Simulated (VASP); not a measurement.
Computed with r2SCAN meta-GGA, VASP's PBE PAW potentials (set 64) (plane waves; VASP).

A VASP calculation is set up with these files.

INCAR:
```
PREC = Normal
LWAVE = .TRUE.
IDIPOL = 3
NSW = 50   # most ionic steps
SYSTEM = Sr(100) slab
ALGO = Normal   # blocked Davidson
NELMIN = 4
LCHARG = .FALSE.
LMIXTAU = .TRUE.
EDIFF = 1E-5
METAGGA = R2SCAN
ISIF = 2   # forces and stress, cell fixed
ISMEAR = 1   # Methfessel-Paxton
LDIPOL = .TRUE.
DIPOL = 0.5 0.5 0.5
ENCUT = 400
LASPH = .TRUE.   # aspherical one-centre terms
EDIFFG = -0.03   # ionic stop
IBRION = 2
LMAXMIX = 4   # l cut-off of mixed one-centre charges
SIGMA = 0.1
NELM = 100
LREAL = .FALSE.   # projection in real space or not
```

### KPOINTS
```
Automatic mesh
0
Gamma
7 7 1
0 0 0
```

**POSCAR**
```
Sr(100) slab
1.0
  4.3091749575   0.0000000000   0.0000000000
  0.0000000000   4.3091749575   0.0000000000
  0.0000000000   0.0000000000  27.2229593504
Sr
4
Cart
  0.0000000000   2.1545874787   9.0409081380
  2.1545874787   0.0000000000  12.0879467552
  0.0000000000   2.1545874787  15.1350125952
  2.1545874787   0.0000000000  18.1820512124
```

POTCAR, in this order: Sr_sv (PBE.64 set). Program: vasp_std.

What VASP printed:

### OSZICAR

The excerpt starts within ionic step 3. In one of the two steps before it, the SCF cycle reached NELM without converging; steps 3 to 6 reached EDIFF. The d E printed here is counted from the first step, whose energy (E0 = −59.711 eV) is not reliable, so its positive value does not mean that relaxing raised the energy.
```
...
DAV:   7    -0.595355695403E+02    0.13985E-02   -0.10340E-04   480   0.636E-02    0.164E-02
DAV:   8    -0.595365298243E+02   -0.96028E-03   -0.33615E-05   448   0.316E-02    0.219E-02
DAV:   9    -0.595307832663E+02    0.57466E-02   -0.84477E-04   488   0.145E-01    0.113E-02
DAV:  10    -0.595285513813E+02    0.22319E-02   -0.62131E-04   488   0.132E-01    0.852E-03
DAV:  11    -0.595282018043E+02    0.34958E-03   -0.82091E-05   472   0.333E-02    0.132E-02
DAV:  12    -0.595292988023E+02   -0.10970E-02   -0.18274E-04   400   0.708E-02    0.165E-02
DAV:  13    -0.595297141321E+02   -0.41533E-03   -0.14868E-04   400   0.844E-02    0.192E-02
DAV:  14    -0.595305209642E+02   -0.80683E-03   -0.10738E-04   320   0.619E-02    0.273E-02
DAV:  15    -0.595301367001E+02    0.38426E-03   -0.13693E-04   400   0.761E-02    0.678E-03
DAV:  16    -0.595280354969E+02    0.21012E-02   -0.56131E-04   400   0.151E-01    0.749E-03
DAV:  17    -0.595266402935E+02    0.13952E-02   -0.67398E-04   400   0.145E-01    0.108E-02
DAV:  18    -0.595269857131E+02   -0.34542E-03   -0.49352E-04   400   0.129E-01    0.164E-02
DAV:  19    -0.595268596864E+02    0.12603E-03   -0.51219E-04   400   0.141E-01    0.868E-03
DAV:  20    -0.595268357660E+02    0.23920E-04   -0.52517E-06   448   0.101E-02    0.892E-03
DAV:  21    -0.595272811924E+02   -0.44543E-03   -0.53718E-05   320   0.482E-02    0.860E-03
DAV:  22    -0.595264830203E+02    0.79817E-03   -0.26624E-04   400   0.109E-01    0.766E-03
DAV:  23    -0.595267229110E+02   -0.23989E-03   -0.20066E-04   320   0.850E-02    0.443E-03
DAV:  24    -0.595268656542E+02   -0.14274E-03   -0.30067E-04   344   0.109E-01    0.490E-03
DAV:  25    -0.595269653074E+02   -0.99653E-04   -0.35575E-05   384   0.321E-02    0.424E-03
DAV:  26    -0.595271600730E+02   -0.19477E-03   -0.89714E-05   320   0.560E-02    0.375E-03
DAV:  27    -0.595274471659E+02   -0.28709E-03   -0.34740E-04   320   0.116E-01    0.328E-03
DAV:  28    -0.595276081396E+02   -0.16097E-03   -0.74841E-05   352   0.546E-02    0.432E-03
DAV:  29    -0.595275781931E+02    0.29947E-04   -0.11806E-05   344   0.210E-02    0.374E-03
DAV:  30    -0.595275999725E+02   -0.21779E-04   -0.43901E-06   336   0.128E-02    0.388E-03
DAV:  31    -0.595277467896E+02   -0.14682E-03   -0.67413E-05   320   0.555E-02    0.361E-03
DAV:  32    -0.595278681080E+02   -0.12132E-03   -0.77552E-05   320   0.586E-02    0.284E-03
DAV:  33    -0.595279320912E+02   -0.63983E-04   -0.25849E-05   352   0.303E-02    0.217E-03
DAV:  34    -0.595279481297E+02   -0.16038E-04   -0.79669E-06   384   0.181E-02    0.250E-03
DAV:  35    -0.595279475245E+02    0.60515E-06   -0.59650E-07   296   0.481E-03
   3 F= -.59527948E+02 E0= -.59525366E+02  d E =0.186711E+00
       N       E                     dE             d eps       ncg     rms          rms(c)
DAV:   1    -0.595275903994E+02    0.35773E-03   -0.54383E-02   480   0.140E+00    0.614E-02
DAV:   2    -0.595237178554E+02    0.38725E-02   -0.61686E-03   488   0.412E-01    0.424E-02
DAV:   3    -0.595266345723E+02   -0.29167E-02   -0.11597E-03   568   0.200E-01    0.322E-02
DAV:   4    -0.595263904311E+02    0.24414E-03   -0.32496E-04   416   0.969E-02    0.162E-02
DAV:   5    -0.595265062044E+02   -0.11577E-03   -0.10890E-04   400   0.683E-02    0.100E-02
DAV:   6    -0.595268527091E+02   -0.34650E-03   -0.23283E-04   400   0.757E-02    0.728E-03
DAV:   7    -0.595273416949E+02   -0.48899E-03   -0.13806E-04   328   0.673E-02    0.510E-03
DAV:   8    -0.595272928972E+02    0.48798E-04   -0.82218E-05   320   0.584E-02    0.532E-03
DAV:   9    -0.595276463831E+02   -0.35349E-03   -0.15953E-04   320   0.708E-02    0.456E-03
DAV:  10    -0.595277441923E+02   -0.97809E-04   -0.53764E-05   352   0.519E-02    0.380E-03
DAV:  11    -0.595278314670E+02   -0.87275E-04   -0.29120E-05   320   0.340E-02    0.219E-03
DAV:  12    -0.595278908019E+02   -0.59335E-04   -0.69342E-05   320   0.598E-02    0.285E-03
DAV:  13    -0.595279257225E+02   -0.34921E-04   -0.17141E-05   320   0.295E-02    0.238E-03
DAV:  14    -0.595279694129E+02   -0.43690E-04   -0.78278E-06   320   0.212E-02    0.132E-03
DAV:  15    -0.595279617168E+02    0.76961E-05   -0.79668E-06   320   0.211E-02
   4 F= -.59527962E+02 E0= -.59525388E+02  d E =0.186697E+00
       N       E                     dE             d eps       ncg     rms          rms(c)
DAV:   1    -0.595263528398E+02    0.16166E-02   -0.21752E-01   480   0.280E+00    0.122E-01
DAV:   2    -0.595349469500E+02   -0.85941E-02   -0.15274E-02   528   0.755E-01    0.100E-01
DAV:   3    -0.595361072739E+02   -0.11603E-02   -0.21877E-03   592   0.313E-01    0.526E-02
DAV:   4    -0.595319066992E+02    0.42006E-02   -0.94072E-04   520   0.153E-01    0.279E-02
DAV:   5    -0.595302923424E+02    0.16144E-02   -0.24695E-04   528   0.924E-02    0.197E-02
DAV:   6    -0.595282204281E+02    0.20719E-02   -0.65982E-04   480   0.139E-01    0.152E-02
DAV:   7    -0.595275281959E+02    0.69223E-03   -0.21707E-04   416   0.914E-02    0.125E-02
DAV:   8    -0.595272840828E+02    0.24411E-03   -0.22453E-04   400   0.766E-02    0.760E-03
DAV:   9    -0.595275683551E+02   -0.28427E-03   -0.12188E-04   336   0.594E-02    0.648E-03
DAV:  10    -0.595274769284E+02    0.91427E-04   -0.27997E-05   400   0.333E-02    0.617E-03
DAV:  11    -0.595274913961E+02   -0.14468E-04   -0.79241E-05   320   0.569E-02    0.694E-03
DAV:  12    -0.595277315541E+02   -0.24016E-03   -0.33160E-04   400   0.102E-01    0.558E-03
DAV:  13    -0.595278985534E+02   -0.16700E-03   -0.29046E-05   384   0.303E-02    0.342E-03
DAV:  14    -0.595278972226E+02    0.13309E-05   -0.47754E-06   392   0.122E-02
   5 F= -.59527897E+02 E0= -.59525341E+02  d E =0.186761E+00
       N       E                     dE             d eps       ncg     rms          rms(c)
DAV:   1    -0.595207719570E+02    0.71266E-02   -0.86917E-01   480   0.559E+00    0.245E-01
DAV:   2    -0.595580301124E+02   -0.37258E-01   -0.53065E-02   536   0.142E+00    0.230E-01
DAV:   3    -0.595534269659E+02    0.46031E-02   -0.89824E-03   616   0.568E-01    0.104E-01
DAV:   4    -0.595449601889E+02    0.84668E-02   -0.27293E-03   520   0.326E-01    0.496E-02
DAV:   5    -0.595400345793E+02    0.49256E-02   -0.10944E-03   536   0.212E-01    0.291E-02
DAV:   6    -0.595342358504E+02    0.57987E-02   -0.10660E-03   512   0.191E-01    0.272E-02
DAV:   7    -0.595312174644E+02    0.30184E-02   -0.47587E-04   528   0.125E-01    0.211E-02
DAV:   8    -0.595276355268E+02    0.35819E-02   -0.11248E-03   480   0.167E-01    0.727E-03
DAV:   9    -0.595282048547E+02   -0.56933E-03   -0.14558E-04   480   0.561E-02    0.115E-02
DAV:  10    -0.595281235062E+02    0.81348E-04   -0.18319E-05   456   0.249E-02    0.859E-03
DAV:  11    -0.595279079327E+02    0.21557E-03   -0.12911E-04   336   0.652E-02    0.691E-03
DAV:  12    -0.595279771303E+02   -0.69198E-04   -0.42625E-04   400   0.116E-01    0.828E-03
DAV:  13    -0.595279320736E+02    0.45057E-04   -0.22740E-05   464   0.205E-02    0.973E-03
DAV:  14    -0.595279213239E+02    0.10750E-04   -0.44714E-06   344   0.161E-02    0.890E-03
DAV:  15    -0.595279778526E+02   -0.56529E-04   -0.21206E-04   320   0.876E-02    0.100E-02
DAV:  16    -0.595280590807E+02   -0.81228E-04   -0.10838E-04   320   0.638E-02    0.137E-02
DAV:  17    -0.595281186636E+02   -0.59583E-04   -0.17324E-05   352   0.274E-02    0.145E-02
DAV:  18    -0.595280993352E+02    0.19328E-04   -0.17139E-05   320   0.309E-02    0.124E-02
DAV:  19    -0.595281155843E+02   -0.16249E-04   -0.79991E-05   320   0.602E-02    0.121E-02
DAV:  20    -0.595282298914E+02   -0.11431E-03   -0.74722E-05   320   0.562E-02    0.810E-03
DAV:  21    -0.595281718226E+02    0.58069E-04   -0.30486E-05   320   0.392E-02    0.770E-03
DAV:  22    -0.595282289071E+02   -0.57084E-04   -0.29347E-05   320   0.388E-02    0.665E-03
DAV:  23    -0.595282395228E+02   -0.10616E-04   -0.28448E-05   320   0.320E-02    0.273E-03
DAV:  24    -0.595282593725E+02   -0.19850E-04   -0.52989E-06   328   0.162E-02    0.263E-03
DAV:  25    -0.595282504020E+02    0.89705E-05   -0.19587E-06   312   0.125E-02
   6 F= -.59528250E+02 E0= -.59525735E+02  d E =0.186408E+00
```

File OUTCAR:
```
------------------------ aborting loop because EDIFF is reached ----------------------------------------
  FORCE on cell =-STRESS in cart. coord.  units (eV):
  Direction    XX          YY          ZZ          XY          YZ          ZX
  --------------------------------------------------------------------------------------
  Total       -0.6459992     -0.6459992     -0.1581398      0.0000000     -0.0000000      0.0000000
  in kB       -2.0474766     -2.0474766     -0.5012198      0.0000000     -0.0000000      0.0000000
  external PRESSURE =      -1.5320577 kB  Pullay stress =       0.0000000 kB
  volume of cell :      505.50
      direct lattice vectors                 reciprocal lattice vectors
     4.309174957  0.000000000  0.000000000     0.232062984  0.000000000  0.000000000
     0.000000000  4.309174957  0.000000000     0.000000000  0.232062984  0.000000000
     0.000000000  0.000000000 27.222959350     0.000000000  0.000000000  0.036733699
 POSITION                                       TOTAL-FORCE (eV/Angst)
 -----------------------------------------------------------------------------------
      0.00000      2.15459      9.02012        -0.000000     -0.000000      0.019876
      2.15459      4.30917     12.07123        -0.000000     -0.000000     -0.024315
      0.00000      2.15459     15.15173         0.000000      0.000000      0.024315
      2.15459      4.30917     18.20284        -0.000000     -0.000000     -0.019876
 -----------------------------------------------------------------------------------
    total drift:                                0.000000      0.000000      0.000000
  FREE ENERGIE OF THE ION-ELECTRON SYSTEM (eV)
  ---------------------------------------------------
  free  energy   TOTEN  =       -59.5282504020 eV

  energy  without entropy=      -59.5207034457  energy(sigma->0) =      -59.52573475

 reached required accuracy - stopping structural energy minimisation
```
(Selected blocks of OUTCAR.)

CONTCAR:
```
Sr(100) slab
   1.00000000000000
     4.3091749574999998    0.0000000000000000    0.0000000000000000
     0.0000000000000000    4.3091749574999998    0.0000000000000000
     0.0000000000000000    0.0000000000000000   27.2229593504000000
  Sr
     4
Direct
     0.0000000000000000    0.5000000000000000    0.3313422321739298
     0.5000000000000000    1.0000000000000000    0.4434208373481683
     0.0000000000000000    0.5000000000000000    0.5565791626518316
     0.5000000000000000    1.0000000000000000    0.6686577678260702
```

File OUTCAR:
```
 val. band max:       -0.6741432713   @ k =   0.4286   0.1429   0.0000

 cond. band min:      -0.5933002332   @ k =   0.4286   0.4286   0.0000


 Fermi energy:        -0.6485379140

 k-point     1 :       0.0000    0.0000    0.0000
  band No.  band energies     occupation
      1     -39.2758      2.00000
      2     -39.2758      2.00000
      3     -38.6741      2.00000
      4     -38.6659      2.00000
      5     -20.6678      2.00000
      6     -20.6676      2.00000
      7     -20.5326      2.00000
      8     -20.5326      2.00000
      9     -20.5325      2.00000
     10     -20.5325      2.00000
     11     -20.0657      2.00000
     12     -19.9876      2.00000
     13     -19.9876      2.00000
     14     -19.9825      2.00000
     15     -19.9564      2.00000
     16     -19.9564      2.00000
     17      -4.2020      2.00000
     18      -3.6308      2.00000
     19      -2.6817      2.00000
     20      -1.7059      2.00000
     21      -0.2064     -0.00000
     22      -0.0778     -0.00000
     23      -0.0243     -0.00000
     24       0.2408     -0.00000

 k-point     2 :       0.1429    0.0000    0.0000
  band No.  band energies     occupation
      1     -39.2750      2.00000
      2     -39.2750      2.00000
      3     -38.6729      2.00000
      4     -38.6655      2.00000
      5     -20.6658      2.00000
      6     -20.6657      2.00000
      7     -20.5512      2.00000
      8     -20.5511      2.00000
      9     -20.5310      2.00000
     10     -20.5309      2.00000
     11     -20.0627      2.00000
     12     -20.0126      2.00000
     13     -19.9846      2.00000
     14     -19.9764      2.00000
     15     -19.9734      2.00000
     16     -19.9564      2.00000
     17      -3.9834      2.00000
     18      -3.4229      2.00000
     19      -2.4858      2.00000
     20      -1.5176      2.00000
     21      -0.1419     -0.00000
     22      -0.0760     -0.00000
     23       0.0530     -0.00000
     24       0.2050     -0.00000
...
```

The cell is a thin slab with vacuum, built from Sr (fcc): (100) face.
